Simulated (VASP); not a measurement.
VASP runs on CsBr (CsCl type) share one base input (PBE GGA, plane waves, VASP's PBE PAW potentials (set 64)) and change the settings named in each case.

INCAR:
```
SYSTEM = CsBr
PREC = Accurate
ENCUT = 400
EDIFF = 1E-6
NELM = 100
ALGO = Normal
LREAL = .FALSE.
LASPH = .TRUE.
ISMEAR = 0
SIGMA = 0.05
GGA = PE
LMAXMIX = 4
LWAVE = .FALSE.
LCHARG = .FALSE.
ISIF = 2
```

File POSCAR:
```
CsBr
1
    4.2223850000     0.0000000000     0.0000000000
    0.0000000000     4.1885590000     0.0000000000
    0.0000000000     0.0000000000     4.3024850000
Cs Br
1 1
Direct
  0.0000000000   0.0000000000   0.0000000000
  0.5125570000   0.5000000000   0.5000000000
```

**KPOINTS**
```
Automatic mesh
0
Gamma
6 6 6
0 0 0
```

POTCAR, in this order: Cs_sv Br (PBE.64 set). Program: vasp_std.

```csv
change,E (eV/atom),P (GPa),largest force (eV/Å),plane waves
base run,-2.9885,1.74,0.057,1398
PREC = Low,-2.9881,1.73,0.060,1398
PREC = Normal,-2.9885,1.74,0.057,1398
PREC = Single,-2.9884,1.72,0.059,1398
ADDGRID = .TRUE.,-2.9885,1.74,0.057,1398
LASPH = .FALSE.,-2.9885,1.74,0.057,1398
LREAL = Auto,-2.9885,1.74,0.061,1398
```

The compound is CsBr in the CsCl type structure. The cell is strained from cubic to three unequal edges and was not relaxed, and atoms are displaced from their ideal sites.
